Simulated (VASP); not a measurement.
Consider the following.

```
Ag
1.0
    2.93271     0.00000     0.00000
    0.00000     4.14747     0.00000
    0.00000     0.00000    26.94161
Ag
8
Cartesian
  0.00000   0.00000   8.39869
  1.46635   2.07374   9.74169
  0.00000   0.00000  11.27424
  1.46635   2.07374  12.72288
  0.00000   0.00000  14.21873
  1.46635   2.07374  15.66736
  0.00000   0.00000  17.19991
  1.46635   2.07374  18.54292
```

Level of theory: PBE GGA, VASP's PBE PAW potentials (set 64) (plane waves; VASP). Numerical set-up: PREC = Normal, 400 eV cut-off, 9×7×1 Γ-centred mesh, first-order Methfessel-Paxton smearing of 0.10 eV, potentials Ag.

Q: Estimate the energy per atom (σ→0), band gap (on the k-mesh) with the smallest direct gap where there is one.

A: 
The band gap (on the k-mesh) is none (metal, semimetal or under 0.01 eV). The energy per atom (σ→0) is -2.557 eV/atom.

Total energies compare only between runs with the same potentials, cut-off and functional.

The cell is a thin slab with vacuum, built from Ag (fcc): (110) face.
